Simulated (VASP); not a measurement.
# AlNi3: magnetic anisotropy, part 2 of 3

Wanted: the direction that the moments computed here prefer; whether the crystal orders in nature is another question. The start is a computed cell from the Materials Project.

VASP 6.6.1, plane waves and PAW; the level of theory is named at each step.

Still holding for the runs below: The magnetic state follows from one typed start and may not be the lowest. The k-mesh is coarse for a metal. A U on the itinerant d states of such a compound is hard to justify; it moves the bands at the Fermi level.

So far: The structure; Collinear ground state.

## 3. Spin-orbit coupling, axis 0×0×1

This step: PBE, DFT+U (Ni d 3 eV), spin-orbit coupling, spin-polarised from a ferromagnetic start; plane waves and PAW (Ni, Al) (VASP 6.6.1).

SAXIS turns the moments; symmetry is off, so that every direction uses the same k-points.

The input, INCAR:

```
SYSTEM = AlNi3
PREC = Accurate
ENCUT = 350
EDIFF = 1E-07
NELM = 150
ISMEAR = 0
SIGMA = 0.1
LREAL = .FALSE.
ALGO = Normal
GGA = PE
LNONCOLLINEAR = .TRUE.
MAGMOM = 0 0 0.322 0 0 0.322 0 0 0.322 0 0 -0.019
NBANDS = 56
GGA_COMPAT = .FALSE.
LASPH = .TRUE.
LSORBIT = .TRUE.
LORBMOM = .TRUE.
ISYM = -1
LDAU = .TRUE.
LDAUTYPE = 2
LDAUL = 2 -1
LDAUU = 3 0
LDAUJ = 0 0
LDAUPRINT = 1
LMAXMIX = 4
LORBIT = 11
LWAVE = .FALSE.
LCHARG = .FALSE.
KPAR = 2
AMIX = 0.2
BMIX = 1E-04
AMIX_MAG = 0.8
BMIX_MAG = 1E-04
SAXIS = 0 0 1
ICHARG = 1
ISIF = 0
```

The input, POSCAR:

```
AlNi3
1.0
    3.5230547267      0.0000000000      0.0000000000
    0.0000000000      3.5230547267      0.0000000000
    0.0000000000      0.0000000000      3.5230547267
Ni Al
3 1
Direct
    0.5000000000      0.5000000000      0.0000000000
    0.5000000000      0.0000000000      0.5000000000
    0.0000000000      0.5000000000      0.5000000000
    0.0000000000      0.0000000000      0.0000000000
```

The input, KPOINTS:

```
Automatic mesh
0
Gamma
6 6 6
0 0 0
```

The projector-augmented-wave data sets are Ni and Al (PBE family, release 64).

Started as:

```bash
$ mpirun -np 2 vasp_ncl
```

The log of the run:

```text
[banner, memory and clock lines left out]
running    2 mpi-ranks, on    1 nodes
 distrk:  each k-point on    1 cores,    2 groups
 distr:  one band on    1 cores,    1 groups

 POSCAR found type information on POSCAR NiAl
 POSCAR found :  2 types and       4 ions
 LDA part: xc-table for (Slater+PW92), standard interpolation
 POSCAR, INCAR and KPOINTS ok, starting setup
 FFT: planning ... GRIDC
 FFT: planning ... GRID_SOFT
 FFT: planning ... GRID
 WAVECAR not read
 charge density read from file: CHGCAR, AlNi3
magnetization read from file: component  1
 WARNING: random wavefunctions but no delay for mixing, default for NELMDL
 entering main loop
       N       E                     dE             d eps       ncg     rms          rms(c)
DAV:   1     0.206852828843E+03    0.20685E+03   -0.10324E+04 24352   0.120E+03
DAV:   2     0.462342223718E+01   -0.20223E+03   -0.18628E+03 24208   0.279E+02
DAV:   3    -0.157516534279E+02   -0.20375E+02   -0.18729E+02 26624   0.104E+02
DAV:   4    -0.162528740824E+02   -0.50122E+00   -0.50009E+00 27352   0.183E+01
DAV:   5    -0.162675010819E+02   -0.14627E-01   -0.14625E-01 32216   0.229E+00    0.270E-01
DAV:   6    -0.162700465029E+02   -0.25454E-02   -0.32726E-03 40232   0.746E-01    0.863E-02
DAV:   7    -0.162704962974E+02   -0.44979E-03   -0.98676E-04 31968   0.348E-01    0.381E-02
DAV:   8    -0.162706092569E+02   -0.11296E-03   -0.18940E-03 25952   0.309E-01    0.393E-02
DAV:   9    -0.162706000006E+02    0.92563E-05   -0.13935E-03 25144   0.250E-01    0.272E-02
DAV:  10    -0.162706342498E+02   -0.34249E-04   -0.16764E-03 24784   0.259E-01    0.251E-02
DAV:  11    -0.162706137091E+02    0.20541E-04   -0.12330E-03 24688   0.214E-01    0.190E-02
DAV:  12    -0.162705836683E+02    0.30041E-04   -0.58591E-04 24824   0.151E-01    0.120E-02
DAV:  13    -0.162705904702E+02   -0.68019E-05   -0.35000E-04 24792   0.115E-01    0.116E-02
DAV:  14    -0.162705952342E+02   -0.47639E-05   -0.38354E-04 24504   0.122E-01    0.105E-02
DAV:  15    -0.162705885114E+02    0.67228E-05   -0.24433E-04 24448   0.982E-02    0.785E-03
DAV:  16    -0.162705845603E+02    0.39511E-05   -0.15803E-04 24528   0.792E-02    0.565E-03
DAV:  17    -0.162705824943E+02    0.20659E-05   -0.66979E-05 24496   0.511E-02    0.393E-03
DAV:  18    -0.162705823087E+02    0.18561E-06   -0.36573E-05 24520   0.382E-02    0.326E-03
DAV:  19    -0.162705833727E+02   -0.10639E-05   -0.31758E-05 24488   0.347E-02    0.340E-03
DAV:  20    -0.162705850245E+02   -0.16518E-05   -0.39976E-05 24536   0.397E-02    0.403E-03
DAV:  21    -0.162705839522E+02    0.10723E-05   -0.22639E-05 24416   0.299E-02    0.225E-03
DAV:  22    -0.162705846083E+02   -0.65611E-06   -0.17994E-05 24296   0.277E-02    0.251E-03
DAV:  23    -0.162705847159E+02   -0.10757E-06   -0.18382E-05 24304   0.278E-02    0.218E-03
DAV:  24    -0.162705844982E+02    0.21771E-06   -0.11186E-05 24360   0.214E-02    0.173E-03
DAV:  25    -0.162705844686E+02    0.29595E-07   -0.63298E-06 24352   0.165E-02    0.136E-03
DAV:  26    -0.162705844038E+02    0.64843E-07   -0.56504E-06 24272   0.155E-02    0.106E-03
DAV:  27    -0.162705845338E+02   -0.13007E-06   -0.43022E-06 24424   0.129E-02    0.120E-03
DAV:  28    -0.162705843220E+02    0.21182E-06   -0.25236E-06 24384   0.970E-03    0.575E-04
DAV:  29    -0.162705843311E+02   -0.90695E-08   -0.89041E-07 24512   0.624E-03
   1 F= -.16270584E+02 E0= -.16265640E+02  d E =-.988963E-02  mag=    -0.0000     0.0000     0.8371
```

Run time: 9.4 min. Hardware: 2 MPI ranks of Intel Xeon Platinum 8259CL at 2.50GHz (Skylake/Cascade Lake), shared host; peak memory 1 GiB.

From OUTCAR (step 3):

```text
 Found    216 irreducible k-points:

   k-points           NKPTS =    216   k-points in BZ     NKDIM =    216   number of bands    NBANDS=     56

   NELECT =      33.0000    total number of electrons

atom =   1  type =  1  l = 2

 onsite density matrix

spin component  1

  0.8909  0.0000  0.0000  0.0000  0.0000      0.0000 -0.0000 -0.0000 -0.0000  0.0038
  0.0000  0.8797 -0.0000  0.0000  0.0000      0.0000  0.0000 -0.0000  0.0017 -0.0000
  0.0000 -0.0000  0.9155  0.0000  0.0000      0.0000  0.0000 -0.0000  0.0000  0.0000
  0.0000  0.0000  0.0000  0.8797  0.0000      0.0000 -0.0017 -0.0000  0.0000  0.0000
  0.0000  0.0000  0.0000  0.0000  0.8816     -0.0038  0.0000 -0.0000 -0.0000  0.0000

spin component  2

  0.0000  0.0018  0.0000 -0.0000 -0.0000     -0.0000 -0.0000  0.0000 -0.0018 -0.0000
 -0.0036 -0.0000 -0.0000  0.0000  0.0000     -0.0000 -0.0000 -0.0084 -0.0000 -0.0058
  0.0000 -0.0000  0.0000 -0.0038  0.0000     -0.0000  0.0038 -0.0000 -0.0000  0.0000
 -0.0000  0.0000  0.0084 -0.0000 -0.0058      0.0036  0.0000 -0.0000 -0.0000 -0.0000
 -0.0000  0.0000  0.0000  0.0033 -0.0000     -0.0000  0.0033  0.0000 -0.0000 -0.0000

spin component  3

  0.0000 -0.0036  0.0000 -0.0000 -0.0000      0.0000  0.0000  0.0000 -0.0036  0.0000
  0.0018 -0.0000 -0.0000  0.0000  0.0000      0.0000  0.0000 -0.0038 -0.0000 -0.0033
  0.0000 -0.0000  0.0000  0.0084  0.0000     -0.0000  0.0084  0.0000  0.0000 -0.0000
 -0.0000  0.0000 -0.0038 -0.0000  0.0033      0.0018  0.0000  0.0000  0.0000  0.0000
 -0.0000  0.0000  0.0000 -0.0058 -0.0000      0.0000  0.0058 -0.0000  0.0000  0.0000

spin component  4

  0.8905  0.0000 -0.0000  0.0000  0.0000     -0.0000 -0.0000  0.0000 -0.0000 -0.0057
  0.0000  0.7188  0.0000  0.0000 -0.0000      0.0000  0.0000 -0.0000 -0.0110  0.0000
 -0.0000  0.0000  0.9171  0.0000  0.0000     -0.0000  0.0000  0.0000  0.0000 -0.0000
  0.0000  0.0000  0.0000  0.7189 -0.0000      0.0000  0.0110 -0.0000 -0.0000  0.0000
  0.0000 -0.0000  0.0000 -0.0000  0.8476      0.0057 -0.0000  0.0000 -0.0000  0.0000

 occupancies and eigenvectors

  o =  0.7073  v =  0.0269  0.0000  0.0000 -0.0000 -0.0000 -0.0000  0.7063 -0.0000  0.0000  0.0000      0.0000  0.0000  0.0000  0.0000  0.0467 -0.0000 -0.0000 -0.0000  0.7058  0.0000
  o =  0.7291  v = -0.0000  0.0000  0.0001  0.0000  0.0000 -0.0000  0.7054 -0.0000 -0.0013  0.0000      0.0000  0.0000  0.0635 -0.0000 -0.0000  0.0000 -0.0013  0.0000 -0.7059 -0.0000
  o =  0.8462  v =  0.0000 -0.0449 -0.0000  0.0855  0.0000 -0.0555  0.0000  0.0000 -0.0000 -0.8704      0.0000  0.0855  0.0000  0.0450 -0.0000  0.1056  0.0000  0.0000  0.0000 -0.4578
  o =  0.8779  v =  0.0003 -0.0225  0.0000  0.6830 -0.0000  0.0079  0.0000  0.0002 -0.0000  0.1049      0.0000  0.6812  0.0000  0.0226 -0.0009 -0.2395 -0.0000  0.0000  0.0000  0.0035
  o =  0.8804  v = -0.3579 -0.0005  0.0000  0.0074  0.0000  0.0000 -0.0241  0.0014 -0.0000  0.0001      0.0000 -0.0061 -0.0000 -0.0004  0.9331 -0.0002  0.0000 -0.0001 -0.0241 -0.0000
  o =  0.8807  v =  0.0035 -0.0467 -0.0000  0.6972 -0.0000  0.0000  0.0002  0.1446 -0.0000 -0.0001      0.0000 -0.6989 -0.0000 -0.0466 -0.0090  0.0004  0.0000 -0.0097  0.0002  0.0000
  o =  0.8919  v =  0.0003 -0.0047  0.0000 -0.1577 -0.0000 -0.0287 -0.0000  0.0000  0.0000 -0.1478      0.0000 -0.1577 -0.0000  0.0047  0.0001 -0.9631  0.0000 -0.0000 -0.0000  0.0044
  o =  0.8926  v =  0.9334  0.0000 -0.0000  0.0000  0.0000  0.0000 -0.0296 -0.0000 -0.0000  0.0000      0.0000  0.0001 -0.0000  0.0000  0.3565  0.0003  0.0000  0.0000 -0.0296 -0.0000
  o =  0.9162  v =  0.0000  0.0000  0.3528 -0.0000  0.0000 -0.0000 -0.0420  0.0001  0.0159  0.0000      0.0000  0.0000  0.9335  0.0000  0.0000  0.0000  0.0159 -0.0001  0.0420 -0.0000
  o =  0.9179  v = -0.0000 -0.0175  0.0000  0.1010 -0.0000  0.0000 -0.0000 -0.9749 -0.0000 -0.0000      0.0000 -0.1010  0.0001 -0.0175 -0.0000 -0.0000  0.0000  0.1692  0.0000  0.0000

atom =   2  type =  1  l = 2

 onsite density matrix

spin component  1

  0.8796 -0.0000 -0.0000 -0.0000 -0.0000     -0.0000  0.0000 -0.0011 -0.0000  0.0047
 -0.0000  0.8796  0.0000  0.0000 -0.0000     -0.0000 -0.0000 -0.0000  0.0017 -0.0000
 -0.0000  0.0000  0.8900  0.0000  0.0147      0.0011  0.0000  0.0000 -0.0000 -0.0000
 -0.0000  0.0000  0.0000  0.8909 -0.0000      0.0000 -0.0017  0.0000 -0.0000 -0.0000
 -0.0000 -0.0000  0.0147 -0.0000  0.9072     -0.0047  0.0000  0.0000  0.0000  0.0000

spin component  2

 -0.0000  0.0035 -0.0000  0.0000  0.0000     -0.0000 -0.0000 -0.0000 -0.0036  0.0000
 -0.0036 -0.0000  0.0000 -0.0000 -0.0000      0.0000  0.0000 -0.0092  0.0000 -0.0049
 -0.0000  0.0000 -0.0000 -0.0042  0.0000     -0.0000  0.0048 -0.0000 -0.0000 -0.0000
  0.0000 -0.0000  0.0035  0.0000 -0.0021      0.0018  0.0000 -0.0000 -0.0000 -0.0000
  0.0000 -0.0000  0.0000  0.0023 -0.0000      0.0000  0.0015  0.0000  0.0000  0.0000

spin component  3

 -0.0000 -0.0036 -0.0000  0.0000  0.0000      0.0000 -0.0000  0.0000 -0.0018 -0.0000
  0.0035 -0.0000  0.0000 -0.0000 -0.0000      0.0000 -0.0000 -0.0048 -0.0000 -0.0015
 -0.0000  0.0000 -0.0000  0.0035  0.0000      0.0000  0.0092  0.0000  0.0000 -0.0000
  0.0000 -0.0000 -0.0042  0.0000  0.0023      0.0036 -0.0000  0.0000  0.0000 -0.0000
  0.0000 -0.0000  0.0000 -0.0021 -0.0000     -0.0000  0.0049  0.0000  0.0000 -0.0000

spin component  4

[...]
o =  0.8793  v = -0.0003  0.1394 -0.0004 -0.5493 -0.0002  0.0137  0.0001  0.0102  0.0000  0.0707      0.0000 -0.0947  0.0002 -0.8084  0.0002 -0.0093  0.0002  0.0151  0.0000  0.1040
  o =  0.8818  v = -0.5797 -0.0000 -0.0000 -0.0003 -0.0000  0.0000 -0.4409  0.0000 -0.0000  0.0000      0.0000 -0.0001 -0.6217  0.0002 -0.2881 -0.0000  0.0000  0.0000 -0.0039 -0.0000
  o =  0.8918  v = -0.0000  0.2228  0.0000 -0.1537  0.0000  0.0048  0.0000  0.0924  0.0000  0.0738      0.0000  0.9541 -0.0000  0.0359 -0.0000  0.0207  0.0000 -0.0216 -0.0000 -0.0172
  o =  0.8928  v = -0.2067 -0.0000 -0.0000 -0.0000 -0.0000  0.0000  0.8927  0.0000 -0.0000  0.0000      0.0000 -0.0000 -0.3581  0.0000 -0.1772 -0.0000 -0.0000  0.0000 -0.0286  0.0000
  o =  0.9164  v =  0.1015  0.0000 -0.0000  0.0000  0.0000 -0.0000 -0.0038 -0.0001  0.0000  0.0002      0.0000 -0.0000 -0.4918  0.0000  0.8635  0.0000  0.0000 -0.0000 -0.0462  0.0000
  o =  0.9177  v =  0.0000 -0.0002 -0.0000 -0.1007  0.0000  0.0026 -0.0000  0.4981 -0.0000 -0.8582      0.0000  0.0030 -0.0001 -0.0050  0.0002 -0.0536 -0.0000  0.0245 -0.0000 -0.0423

 E-fermi :   9.6421

 k-point     1 :       0.0000    0.0000    0.0000
  band No.  band energies     occupation
    ...
     25       8.9799      1.00000
     26       9.0432      1.00000
     27       9.0728      1.00000
     28       9.1079      1.00000
     29       9.4084      0.99953
     30      10.1262      0.00000
     31      10.1715      0.00000
     32      10.2115      0.00000
     33      10.7101      0.00000
     34      10.7170      0.00000
    ...

 k-point     2 :       0.1667    0.0000    0.0000
  band No.  band energies     occupation
    ...
     29       9.2777      1.00000
     30       9.4804      0.98891
     31       9.4809      0.98868
     32       9.5733      0.83471
     33       9.5787      0.81501
     34      10.1696      0.00000
     35      11.6674      0.00000
     36      11.6677      0.00000
     37      11.7717      0.00000
     38      11.7719      0.00000
    ...

 k-point     3 :       0.3333    0.0000    0.0000
  band No.  band energies     occupation
    ...
     29       8.6646      1.00000
     30       8.9130      1.00000
     31       8.9265      1.00000
     32       8.9963      1.00000
     33       9.0766      1.00000
     34      10.1687      0.00000
     35      13.3380      0.00000
     36      13.3383      0.00000
     37      13.4531      0.00000
     38      13.4534      0.00000
    ...

 k-point     4 :       0.5000    0.0000    0.0000
  band No.  band energies     occupation
    ...
     29       8.5791      1.00000
     30       8.6481      1.00000
     31       8.6919      1.00000
     32       8.9014      1.00000
     33       9.0745      1.00000
     34      10.1688      0.00000
     35      15.3060      0.00000
     36      15.3062      0.00000
     37      15.3955      0.00000
     38      15.3956      0.00000
    ...

 POSITION                                       TOTAL-FORCE (eV/Angst)
 -----------------------------------------------------------------------------------
      1.76153      1.76153      0.00000         0.000000      0.000005      0.000002
      1.76153      0.00000      1.76153        -0.000001     -0.000000      0.000003
      0.00000      1.76153      1.76153         0.000001     -0.000003     -0.000005
      0.00000      0.00000      0.00000        -0.000000     -0.000001     -0.000000
 -----------------------------------------------------------------------------------
    total drift:                                0.000001      0.000005      0.000003

  FREE ENERGIE OF THE ION-ELECTRON SYSTEM (eV)
  ---------------------------------------------------
  free  energy   TOTEN  =       -16.2705843311 eV

  energy  without entropy=      -16.2606946978  energy(sigma->0) =      -16.26563951

 orbital moment (x)

 # of ion     p       d       tot
 ----------------------------------------
  1         0.000  -0.000  -0.000
  2         0.000  -0.000  -0.000
  3        -0.000   0.000   0.000
  4        -0.000   0.000  -0.000
 ----------------------------------------
           -0.000  -0.000  -0.000

 orbital moment (y)

 # of ion     p       d       tot
 ----------------------------------------
  1        -0.000   0.000   0.000
  2         0.000   0.000   0.000
  3         0.000  -0.000  -0.000
  4        -0.000   0.000  -0.000
 ----------------------------------------
            0.000   0.000   0.000

 orbital moment (z)

 # of ion     p       d       tot
 ----------------------------------------
  1         0.000   0.026   0.026
  2         0.001   0.029   0.030
  3         0.001   0.029   0.030
  4         0.000   0.000   0.000
 ----------------------------------------
            0.002   0.085   0.086

 Spin-Orbit-Coupling matrix elements
 Ion:    1  E_soc:     -0.0166200
 Ion:    2  E_soc:     -0.0161085
 Ion:    3  E_soc:     -0.0161087
 Ion:    4  E_soc:     -0.0002270

 total charge
# of ion       s       p       d       tot
------------------------------------------
    1        0.495   0.515   8.510   9.520
    2        0.495   0.515   8.511   9.521
    3        0.495   0.515   8.511   9.521
    4        0.417   0.390   0.000   0.807
--------------------------------------------------
tot          1.902   1.935  25.532  29.368

 magnetization (x)
# of ion       s       p       d       tot
------------------------------------------
    1       -0.000   0.000  -0.000  -0.000
    2        0.000   0.000  -0.000   0.000
    3        0.000   0.000  -0.000  -0.000
    4       -0.000   0.000   0.000  -0.000
--------------------------------------------------
tot          0.000   0.000  -0.000  -0.000

 magnetization (y)
# of ion       s       p       d       tot
------------------------------------------
    1        0.000   0.000   0.000   0.000
    2        0.000   0.000   0.000   0.000
    3       -0.000  -0.000  -0.000  -0.000
    4        0.000  -0.000   0.000  -0.000
--------------------------------------------------
tot         -0.000  -0.000   0.000   0.000

 magnetization (z)
# of ion       s       p       d       tot
------------------------------------------
    1       -0.009  -0.027   0.356   0.319
    2       -0.009  -0.027   0.355   0.319
    3       -0.009  -0.027   0.355   0.319
    4       -0.003  -0.015   0.000  -0.019
--------------------------------------------------
tot         -0.031  -0.096   1.066   0.939

[... 4 parts as in an earlier step ...]

[... 4 further parts left out ...]
```

This step gave:

```yaml
electronic_cycles: 29
free_energy_toten: -16.27 eV
energy_at_zero_smearing: -16.27 eV
fermi_energy: 9.642 eV
moment_of_the_cell_from_the_last_line_of_the_log: 0, 0, 0.8371 μB
```

Orbital moment by atom:

| atom | x (μB) | y (μB) | z (μB) | size |
| --- | --- | --- | --- | --- |
| Ni1 | 0.0000 | 0.0000 | 0.0260 | 0.0260 |
| Ni2 | 0.0000 | 0.0000 | 0.0300 | 0.0300 |
| Ni3 | 0.0000 | 0.0000 | 0.0300 | 0.0300 |
| Al4 | 0.0000 | 0.0000 | 0.0000 | 0.0000 |

On-site spin-orbit energy by atom:

| atom | on-site spin-orbit energy (eV) |
| --- | --- |
| Ni1 | -0.0166 |
| Ni2 | -0.0161 |
| Ni3 | -0.0161 |
| Al4 | -0.0002 |

Spin moments are printed in the frame of SAXIS, so no table in Cartesian axes is made from them.

Energy at zero smearing: -16.26564 eV.

(Continued in part 3 of 3.)

[Lines on the potential files, build, host, timing and source positions are cut from VASP's logs without a mark.]

[Logs are printed without paths, hosts, clocks, repeated set-up lines and the standing remarks that a program may print on its own settings, such as how far it seeks lower states.]

[Hosts, paths, dates, database ids (printed as entryN), source tags and the programs' standing remarks are cut or masked in the printed files.]

[Runs that stopped without an error message from VASP are left out.]

[In band tables of VASP the shares of atoms and orbitals are scaled to a sum of 1 inside the atoms' spheres.]
